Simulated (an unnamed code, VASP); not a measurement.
**Cross-check of Zr (linear Zr chain) between VASP and the unnamed code**

Wanted: the spread between two codes on one cell, functional and k mesh. The cell is taken from a series of runs on this material, whose earlier steps may have relaxed, scaled, displaced or heated it; both programs get it as it stands.

Calculated with the unnamed code; plane waves, with VASP 6.6.1 beside it; LDA.

### Step 1. The starting structure

The cell holds 1 atom: 1 Zr. Cell: a = 7.500 Å, b = 7.500 Å, c = 2.457 Å, α = 90.0°, β = 90.0°, γ = 90.0°. Vacuum lies along a and b. The structure's axis is c.

As a file:

```cif
data_structure
_symmetry_space_group_name_H-M 'P 1'
_symmetry_Int_Tables_number 1
_cell_length_a 7.5000
_cell_length_b 7.5000
_cell_length_c 2.4570
_cell_angle_alpha 90.000
_cell_angle_beta 90.000
_cell_angle_gamma 90.000
_cell_volume 138.21
loop_
_atom_site_label
_atom_site_type_symbol
_atom_site_fract_x
_atom_site_fract_y
_atom_site_fract_z
_atom_site_occupancy
Zr1 Zr 0.50000 0.50000 0.00000 1
```

### Step 2. The unnamed code: single point, LDA, pair 1

The unnamed code runs on its default PAW (the set named soft_2) files.

With cell and atoms fixed, the geometry can't cause a difference; cores, projectors, grids and the points listed under the comparison can.

input.yaml

```yaml
crystal:
  lattice:
    - [7.5, 0.0, 0.0]
    - [0.0, 7.5, 0.0]
    - [0.0, 0.0, 2.4569783247]
  atoms:
    - { symbol: Zr, position: [0.5, 0.5, 0.0], spin: 0.16 }
magnetization:
  spin_polarized: true
kpoints:
  mp_grid: { grid: [1, 1, 33] }
scf:
  occupations: { method: fermi_dirac, width: 0.05 }
hamiltonian:
  xc: lda
output:
  transmission:
    e_range: [-2, 2]
    de: 0.035
    kmesh: [1, 1]
    reduced_basis: true
    leads: [[0, 0]]
  stress: true
```

The run is started by

```bash
dft run input.yaml --threads 4 --pin off --max-ram 8192MiB --backend cpu --events-out ev --progress --plain --runs-dir out
```

Numbers of over 12 decimals in the logs are rounded to 6 here.

The program printed:

```text
Engine: dft, x86_64-unknown-linux-gnu
Pseudopotentials: kind: paw
Pseudopotential: Zr, paw, valence charge 12, recommended cutoff 420 eV (normal), Zr.paw
Functional definition: SPW92
  exchange = slater_x
  correlation = pw_c
Crystal: 1 atoms, lattice volume = 138.205 Å³
Basis set: ecut = 420 eV, 2681 PW (Γ)
Bands: 11, of which v1, the nominal top of the filled ones, is band 6 counted from 1 (5 counted from 0)
Symmetry: 16 space group operations
Space group: P4/mmm (ITA 123), of the structure as read, at distance tolerance 5.2e-5 Å
Magnetic group: BNS 123.339 (UNI 999), of the structure as read, at distance tolerance 5.2e-5 Å
k-points: 17 of 33
Non-local potential: Zr, projectors of the file, l = 0: 3, l = 1: 2, l = 2: 2, l = 3: 2
PAW form: soft (Blöchl's): semilocal exchange-correlation on the pseudo side does not see the compensation charge
PAW frozen core: Zr, regenerated for the run's functional, and the local potential with it (the file was generated under x = pbe(κ = 0.804, μ = 0.219515), c = pbe(β = 0.066725))
PAW one-centre angular grid: Zr, 590 points (default); XC on 64 Gauss nodes
Initial density: superposition of atomic densities (neutral atoms: chi_scale 0, normalization atom)
Starting moments: Σ|m| = 0.16 μB on 1 of 1 site
Initial wavefunctions: pseudopotential atomic-orbital guess
Functional: x = slater, c = lda
SCF iter   1: F=—  HF=-4073.100627 eV  |F-HF|=—  |Δ(HF+E_count)|=         —  Δρ=1.75e-2 (↑1.66e-2 ↓1.75e-2)  dr2=3.23e0  dr2_m=3.75e-4  M=0.156 μB ∫|m|=0.156 μB  β_m=0.30  ethr=3.10e-3  ⟨swp⟩=6.2  Hψ=2381  notcnv=0
Mixer restart at iter 1: flushing history
preconditioner: auto → LDOS  [metal: Δε(μ)=0.014 eV  Ē_g=3.961 eV  σ=0.050 eV  W_gap=0.07  n_scr=12 (ndim 8)  ℏωp=6.3 eV  f_vac=0.507  D(μ)=3.89/eV (n_scr^D=20)]
spin=Collinear: LDOS preconditioning applied to the charge; magnetization (m = ρ↑ − ρ↓) channel mixes plain (no charge-response kernel on spin).
SCF iter   2: F=—  HF=-4073.214007 eV  |F-HF|=—  |Δ(HF+E_count)|=   1.13e-1  Δρ=9.84e-3 (↑8.65e-3 ↓9.84e-3)  dr2=1.12e0  dr2_m=6.47e-4  M=0.142 μB ∫|m|=0.142 μB  β_m=0.49  ethr=3.10e-3  ⟨swp⟩=2.6  Hψ=960  notcnv=0  defer=10
SCF iter   3: F=—  HF=-4073.438305 eV  |F-HF|=—  |Δ(HF+E_count)|=   2.24e-1  Δρ=2.44e-3 (↑2.44e-3 ↓1.99e-3)  dr2=5.26e-2  dr2_m=5.53e-4  M=0.219 μB ∫|m|=0.219 μB  β_m=0.66  ethr=3.10e-3  ⟨swp⟩=3.1  Hψ=741  notcnv=0  defer=10
SCF iter   4: F=—  HF=-4073.467123 eV  |F-HF|=—  |Δ(HF+E_count)|=   2.88e-2  Δρ=1.36e-3 (↑1.36e-3 ↓1.26e-3)  dr2=4.11e-3  dr2_m=1.21e-3  M=0.346 μB ∫|m|=0.346 μB  β_m=0.83  ethr=4.38e-4  ⟨swp⟩=2.5  Hψ=676  notcnv=0  defer=10
SCF iter   5: F=—  HF=-4073.469794 eV  |F-HF|=—  |Δ(HF+E_count)|=   2.67e-3  Δρ=7.24e-4 (↑7.24e-4 ↓6.91e-4)  dr2=4.66e-4  dr2_m=5.78e-4  M=0.446 μB ∫|m|=0.446 μB  β_m=0.91  ethr=3.42e-5  ⟨swp⟩=2.1  Hψ=682  notcnv=0  defer=10
SCF iter   6: F=—  HF=-4073.470839 eV  |F-HF|=—  |Δ(HF+E_count)|=   1.04e-3  Δρ=4.85e-4 (↑4.16e-4 ↓4.85e-4)  dr2=1.08e-4  dr2_m=2.41e-4  M=0.545 μB ∫|m|=0.545 μB  β_m=0.96  ethr=3.88e-6  ⟨swp⟩=2.6  Hψ=584  notcnv=0  defer=10
SCF iter   7: F=—  HF=-4073.471105 eV  |F-HF|=—  |Δ(HF+E_count)|=   2.66e-4  Δρ=1.28e-4 (↑1.28e-4 ↓1.02e-4)  dr2=3.03e-5  dr2_m=1.35e-5  M=0.608 μB ∫|m|=0.608 μB  β_m=0.90  ethr=9.00e-7  ⟨swp⟩=2.0  Hψ=570  notcnv=0  defer=10
SCF iter   8: F=—  HF=-4073.471104 eV  |F-HF|=—  |Δ(HF+E_count)|=   4.36e-7  Δρ=7.22e-5 (↑5.55e-5 ↓7.22e-5)  dr2=2.97e-6  dr2_m=4.70e-6  M=0.594 μB ∫|m|=0.594 μB  β_m=0.80  ethr=2.53e-7  ⟨swp⟩=2.2  Hψ=573  notcnv=0  defer=10
SCF iter   9: F=—  HF=-4073.471107 eV  |F-HF|=—  |Δ(HF+E_count)|=   2.31e-6  Δρ=2.14e-5 (↑1.67e-5 ↓2.14e-5)  dr2=3.37e-7  dr2_m=4.04e-7  M=0.598 μB ∫|m|=0.598 μB  β_m=0.90  ethr=2.47e-8  ⟨swp⟩=2.0  Hψ=486  notcnv=0  defer=10
SCF iter  10: F=—  HF=-4073.471107 eV  |F-HF|=—  |Δ(HF+E_count)|=   2.16e-7  Δρ=7.74e-6 (↑7.74e-6 ↓7.40e-6)  dr2=1.65e-8  dr2_m=6.83e-8  M=0.599 μB ∫|m|=0.600 μB  β_m=0.86  ethr=2.81e-9  ⟨swp⟩=2.6  Hψ=589  notcnv=0  defer=10
SCF iter  11: F=—  HF=-4073.471107 eV  |F-HF|=—  |Δ(HF+E_count)|=   2.46e-8  Δρ=1.00e-6 (↑9.20e-7 ↓1.00e-6)  dr2=2.99e-10  dr2_m=1.07e-9  M=0.599 μB ∫|m|=0.599 μB  β_m=0.89  ethr=1.38e-10  ⟨swp⟩=2.0  Hψ=596  notcnv=0  defer=10
SCF iter  12: F=—  HF=-4073.471107 eV  |F-HF|=—  |Δ(HF+E_count)|=  5.69e-10  Δρ=3.50e-7 (↑3.28e-7 ↓3.50e-7)  dr2=2.43e-11  dr2_m=1.38e-10  M=0.599 μB ∫|m|=0.599 μB  β_m=0.95  ethr=2.50e-12  ⟨swp⟩=2.1  Hψ=548  notcnv=0  defer=10
SCF iter  13: F=-4073.471107 eV  HF=-4073.471107 eV  |F-HF|=9.09e-13  |Δ(HF+E_count)|=  8.19e-11  Δρ=1.45e-8 (↑9.91e-9 ↓1.45e-8)  dr2=4.95e-13  dr2_m=1.07e-13  M=0.599 μB ∫|m|=0.599 μB  ethr=1.00e-12  ⟨swp⟩=3.2  Hψ=1419  notcnv=0
SCF 1 converged in 13 iterations: F = -4073.471107 eV  dr2 = 4.95e-13
  greatest PAW one-centre occupation: 0.998 electrons in one spin orbital (limit 2), on the Zr atom at site 0 (counted from 0), in its partial waves of l = 0
the search or the solves at the SCF's close seem to have found levels that the self-consistency loop had missed (the run counts 1). By its estimate they hold under 1e-12 electrons; where the run keeps them, the occupations were computed again with them
transmission: 8 of 48 steps passed
transmission: 12 of 48 steps passed
[...]
transmission: 48 of 48 steps passed
SCF converged after 13 iterations
Magnetization: 0.5989 μB (6.2994 up, 5.7006 down)
Absolute magnetization: 0.5991 μB (∫|ρ↑−ρ↓|, with the PAW one-centre terms)
Spin contamination: 0.0005 ħ² per cell (⟨S²⟩ above its minimum at these occupations)
Per-site moments (μB) at R_I (Å): [(0.240963, 1.013504)]
Free energy (F): -4073.471107 eV
Harris-Foulkes:  -4073.471107 eV  (|F-HF|=9.09e-13)
Internal energy: -4073.448587 eV  (E = F + TS)
E sigma→0 (E₀):  -4073.459847 eV
Entropy (-TS):   -0.022520 eV (-22.520 meV/atom)
Fermi energy:    -0.791196 eV
--- Per-component energies (eV) ---
  E_band       = -273.386476
  E_kinetic    = 334.054758
  E_local      = -2028.959334  (includes V_loc(G=0)·N_el)
  E_nonlocal   = 88.700600
  E_hartree    = 802.368695
  E_xc         = -157.342916
  E_vxc        = -186.606708  (∫ρ·V_xc dr)
  E_paw        = -2850.601935  (= ΣΔE_a)
  E_vpaw       = -85.313206  (= ΣTr[D̂ρ^β])
  E_aug_tail   = 0.000025  (compensation charges beyond the density's cutoff)
  E_ewald      = -262.038880
  E_core_change = 0.370401  (= ΣΔE_core)
  E_smearing   = -0.022520  (= −TS)
  E_closure    = -0.000000  (closes the sum)
  Σ components = -4073.471107   (vs F -4073.471107, Δ=0.00e0)
--- Stress (GPa, compression-positive) ---
       -0.532922       0.000000       0.000000
        0.000000      -0.532922       0.000000
        0.000000       0.000000       0.260559
  P = ⅓ Tr σ = -0.2684 GPa (-2.684 kbar)
--- Band table (eV; the first three rows and the last of 34) ---
  k-point 0 ↑: bands = [... 2 lower, -28.2646, -25.6622, -3.2525, -2.3312, -1.0652, -0.9625, 0.7381, 0.7381, ... 1 higher]
  k-point 1 ↑: bands = [... 2 lower, -28.2597, -25.7055, -3.1785, -2.2986, -1.0489, -0.9466, 0.7346, 0.7346, ... 1 higher]
  k-point 2 ↑: bands = [... 2 lower, -28.2452, -25.8327, -2.9684, -2.1923, -1.0001, -0.8993, 0.7194, 0.7194, ... 1 higher]
  k-point 16 ↓: bands = [... 2 lower, -27.4260, -27.4260, -2.4859, -2.4859, 1.7612, 1.7650, 2.3070, 4.1949, ... 1 higher]
--- Transmission ---
  basis      : 497 plane waves across, 4 finite elements along
  points     : 1, standing for a mesh of 1 x 1
  filling    : by the input's occupations and mesh, since the crystals that have channels conduct as metals do. If one of these is a semiconductor, that mesh has misplaced its level
  energies   : 115 from -2.000000 to 1.990000 eV about the Fermi level, 0.035000 eV apart; the leads are filled to 0.000000 eV, and channels, transmission and decay are at -0.005000 eV
  crystal 0  : Zr1, at the sites [0, 0], period 2.4570 Å: whole cells are its period
    offset         : up to 0.0000 Å between an atom of the period and one for which it stands
    filled         : 6.6 meV under the level at which it is neutral
    channels       : 6.000000e0 up, 4.000000e0 down
    conductance    : 6.9338e14 S/m² at 300 K; may be off by some 0.0 % by where its bands' edges are placed, 0.2 % from the distance to neutral
```

It took 12 s on 4 threads of Intel Xeon 6975P-C (Granite Rapids), shared host.

In the SCF lines HF is the Harris–Foulkes energy and dr2 the Hartree energy of the density residual, in eV; the loop may stop once dr2 is under the threshold and the program's other checks hold. Hψ counts applications of the Hamiltonian.

### Step 3. VASP: single point, LDA, pair 1

The same cell, functional (in two slightly different forms), mesh and smearing now go to VASP, with its own data sets.

Lines of VASP's logs that name or quote its potential files are left out.

INCAR

```
SYSTEM = Zr
PREC = Accurate
ENCUT = 500
EDIFF = 1E-06
NELM = 200
ISMEAR = -1
SIGMA = 0.05
LREAL = .FALSE.
ALGO = Normal
GGA = PW92
NBANDS = 13
ISPIN = 2
MAGMOM = 0.24
LASPH = .TRUE.
LMAXMIX = 4
LORBIT = 11
LWAVE = .FALSE.
LCHARG = .FALSE.
ISIF = 2
GGA_COMPAT = .FALSE.
```

POSCAR

```
Zr
1.0
    7.5000000000      0.0000000000      0.0000000000
    0.0000000000      7.5000000000      0.0000000000
    0.0000000000      0.0000000000      2.4569783247
Zr
1
Direct
    0.5000000000      0.5000000000      0.0000000000
```

KPOINTS

```
Automatic mesh
0
Gamma
1 1 33
0 0 0
```

Potentials, in the order of the species: Zr_sv (LDA family, release 64).

The run is started by

```bash
mpirun -np 1 vasp_std
```

The program printed:

```text
[banner, memory and clock lines left out]
running    1 mpi-ranks, on    1 nodes
 distrk:  each k-point on    1 cores,    1 groups
 distr:  one band on    1 cores,    1 groups

 POSCAR found type information on POSCAR Zr
 POSCAR found :  1 types and       1 ions
|                                                                             |
|               ----> ADVICE to this user running VASP <----                  |
|                                                                             |
|     You enforced a specific xc type in the INCAR file but a different       |
|     [... a line on the potential file left out ...]
|     I HOPE YOU KNOW WHAT YOU ARE DOING!                                     |
|                                                                             |

 LDA part: xc-table for (Slater(with rela. corr.)+PW92), standard interpolation
 POSCAR, INCAR and KPOINTS ok, starting setup
 FFT: planning ... GRIDC
 FFT: planning ... GRID_SOFT
 FFT: planning ... GRID
 WAVECAR not read
 entering main loop
       N       E                     dE             d eps       ncg     rms          rms(c)
DAV:   1     0.506770278811E+02    0.50677E+02   -0.58370E+03  1244   0.645E+02
DAV:   2     0.121686813180E+00   -0.50555E+02   -0.46542E+02  1202   0.163E+02
DAV:   3    -0.589330459315E+01   -0.60150E+01   -0.56779E+01  1603   0.340E+01
DAV:   4    -0.603165102126E+01   -0.13835E+00   -0.13754E+00  1112   0.590E+00
DAV:   5    -0.603570418494E+01   -0.40532E-02   -0.40525E-02  1323   0.760E-01    0.103E+01
DAV:   6    -0.540207592284E+01    0.63363E+00   -0.44667E-01   984   0.539E+00    0.538E+00
DAV:   7    -0.529195119716E+01    0.11012E+00   -0.19256E-01  1019   0.354E+00    0.124E+00
DAV:   8    -0.529434250571E+01   -0.23913E-02   -0.66850E-03  1127   0.628E-01    0.658E-01
DAV:   9    -0.529417854110E+01    0.16396E-03   -0.55346E-04  1128   0.186E-01    0.199E-01
DAV:  10    -0.529460358561E+01   -0.42504E-03   -0.18813E-04  1195   0.121E-01    0.972E-02
DAV:  11    -0.529549242080E+01   -0.88884E-03   -0.22642E-04  1098   0.115E-01    0.110E-01
DAV:  12    -0.529592421016E+01   -0.43179E-03   -0.22699E-05  1247   0.329E-02    0.110E-01
DAV:  13    -0.529635601262E+01   -0.43180E-03   -0.25514E-05  1155   0.374E-02    0.110E-01
DAV:  14    -0.529773760971E+01   -0.13816E-02   -0.27338E-04  1183   0.119E-01    0.100E-01
DAV:  15    -0.529861526211E+01   -0.87765E-03   -0.16129E-03  1048   0.295E-01    0.879E-02
DAV:  16    -0.529890862409E+01   -0.29336E-03   -0.31501E-04  1020   0.133E-01    0.231E-02
DAV:  17    -0.529890537944E+01    0.32446E-05   -0.66991E-06  1187   0.166E-02    0.205E-02
DAV:  18    -0.529891113510E+01   -0.57557E-05   -0.43869E-05  1042   0.478E-02    0.156E-02
DAV:  19    -0.529892707301E+01   -0.15938E-04   -0.65728E-06  1092   0.189E-02    0.324E-03
DAV:  20    -0.529892836154E+01   -0.12885E-05   -0.76656E-07   875   0.583E-03    0.106E-03
DAV:  21    -0.529892808016E+01    0.28138E-06   -0.34320E-07   762   0.430E-03
   1 F= -.52989281E+01 E0= -.52876940E+01  d E =-.224681E-01  mag=     0.6071
```

Parts of OUTCAR (step 3):

```text
ion  position               nearest neighbor table
   1  0.500  0.500  0.000-

  LATTYP: Found a simple tetragonal cell.
 ALAT       =     7.5000000000
 C/A-ratio  =     0.3275971100

 Subroutine GETGRP returns: Found 16 space group operations
 (whereof 16 operations were pure point group operations)

The static configuration has the point symmetry D_4h.

 Found     17 irreducible k-points:

   k-points           NKPTS =     17   k-points in BZ     NKDIM =     17   number of bands    NBANDS=     13

   dimension x,y,z NGX =    56 NGY =   56 NGZ =   18
   dimension x,y,z NGXF=   112 NGYF=  112 NGZF=   36

   ENCUT  =  500.0 eV  36.75 Ry    6.06 a.u.  13.67 13.67  4.48*2*pi/ulx,y,z

   NELECT =      12.0000    total number of electrons

 k-points in reciprocal lattice and weights: Automatic mesh
   0.00000000  0.00000000  0.00000000       0.030
   0.00000000  0.00000000  0.03030303       0.061
   0.00000000  0.00000000  0.06060606       0.061
   0.00000000  0.00000000  0.09090909       0.061
   0.00000000  0.00000000  0.12121212       0.061
   0.00000000  0.00000000  0.15151515       0.061
   0.00000000  0.00000000  0.18181818       0.061
   0.00000000  0.00000000  0.21212121       0.061
   0.00000000  0.00000000  0.24242424       0.061
[...]
0.00000000  0.00000000  0.45454545       0.061
   0.00000000  0.00000000  0.48484848       0.061

 average (electrostatic) potential at core
       1 -85.0758

 E-fermi :  -1.6285

 spin component 1
 k-point     1 :       0.0000    0.0000    0.0000
  band No.  band energies     occupation
    ...
      4     -26.4542      1.00000
      5      -4.0772      1.00000
      6      -3.1695      1.00000
      7      -1.9076      0.99625
      8      -1.8059      0.97205
      9      -0.0921      0.00000
     10      -0.0921      0.00000
     11       1.8140      0.00000
     12       2.7998      0.00000
     13       4.3128      0.00000

 k-point     2 :       0.0000    0.0000    0.0303
  band No.  band energies     occupation
    ...
      4     -26.4976      1.00000
      5      -4.0027      1.00000
      6      -3.1373      1.00000
      7      -1.8913      0.99482
      8      -1.7901      0.96203
      9      -0.0956      0.00000
     10      -0.0956      0.00000
     11       1.8362      0.00000
     12       2.8197      0.00000
     13       4.1636      0.00000

 k-point     3 :       0.0000    0.0000    0.0606
  band No.  band energies     occupation
    ...
      4     -26.6250      1.00000
      5      -3.7914      1.00000
      6      -3.0321      1.00000
      7      -1.8426      0.98638
      8      -1.7428      0.90772
      9      -0.1108      0.00000
     10      -0.1108      0.00000
     11       1.9027      0.00000
     12       2.8795      0.00000
     13       3.8750      0.00000

 k-point     4 :       0.0000    0.0000    0.0909
  band No.  band energies     occupation
    ...
      4     -26.8282      1.00000
      5      -3.4890      1.00000
      6      -2.8176      1.00000
      7      -1.7621      0.93537
      8      -1.6646      0.67324
      9      -0.1520      0.00000
     10      -0.1520      0.00000
     11       2.0135      0.00000
     12       2.9790      0.00000
     13       3.5302      0.00000

 k-point     5 :       0.0000    0.0000    0.1212
  band No.  band energies     occupation
    ...
      3     -28.9968      1.00000
      4     -27.0954      1.00000
      5      -3.1811      1.00000
      6      -2.4235      1.00000
      7      -1.6508      0.61000
      8      -1.5567      0.19214
      9      -0.2431      0.00000
     10      -0.2431      0.00000
     11       2.1688      0.00000
     12       3.1749      0.00000
    ...

 k-point     6 :       0.0000    0.0000    0.1515
  band No.  band energies     occupation
    ...
      2     -28.9571      1.00000
      3     -28.9571      1.00000
      4     -27.4121      1.00000
      5      -2.9076      1.00000
      6      -1.8294      0.98234
      7      -1.5105      0.08624
      8      -1.4205      0.01538
      9      -0.4112      0.00000
     10      -0.4112      0.00000
     11       2.3688      0.00000
    ...

  Total       -0.4666037     -0.4666037      0.2578947      0.0000000     -0.0000000      0.0000000
  in kB       -5.4092233     -5.4092233      2.9897103      0.0000000     -0.0000000      0.0000000
  external PRESSURE =      -2.6095787 kB  Pullay stress =       0.0000000 kB

  energy-cutoff  :      500.00
  volume of cell :      138.21
      direct lattice vectors                 reciprocal lattice vectors
     7.500000000  0.000000000  0.000000000     0.133333333  0.000000000  0.000000000
     0.000000000  7.500000000  0.000000000     0.000000000  0.133333333  0.000000000
     0.000000000  0.000000000  2.456978325     0.000000000  0.000000000  0.407003998

 POSITION                                       TOTAL-FORCE (eV/Angst)
 -----------------------------------------------------------------------------------
      3.75000      3.75000      0.00000         0.000000      0.000000      0.000000
 -----------------------------------------------------------------------------------
    total drift:                                0.000000      0.000000      0.000000

  FREE ENERGIE OF THE ION-ELECTRON SYSTEM (eV)
  ---------------------------------------------------
  free  energy   TOTEN  =        -5.2989280802 eV

  energy  without entropy=       -5.2764599528  energy(sigma->0) =       -5.28769402

 total charge
# of ion       s       p       d       tot
------------------------------------------
    1        2.236   5.874   2.067  10.177

 magnetization (x)
# of ion       s       p       d       tot
------------------------------------------
    1        0.011   0.005   0.334   0.350

[... 6 further parts left out ...]
```

### Step 4. Comparison

Known differences besides the potentials themselves: VASP starts from the moments at which the unnamed code ended; the cutoff is 420 eV in the unnamed code and 500 eV in VASP; VASP's log shows a relativistic correction to its local exchange, the unnamed code's none; site moments are counted in spheres of each program's own size. Total energies have different zeros and are not compared.

Compared:

```csv
quantity,unnamed code,VASP,difference
pressure (GPa),-0.27,-0.26,-0.01
total moment (μB),0.60,0.61,-0.01
moment on Zr1 (μB),0.24,0.35,-0.11
```

(Continued in part 2 of 2.)

[Lines on the potential files, build, host, timing and source positions are cut from VASP's logs without a mark.]

[Logs are printed without paths, hosts, clocks, repeated set-up lines and the standing remarks that a program may print on its own settings, such as how far it seeks lower states.]

[Hosts, paths, dates, database ids (printed as entryN), source tags and the programs' standing remarks are cut or masked in the printed files.]

[VASP runs that did not converge can be left out without a line of their own.]
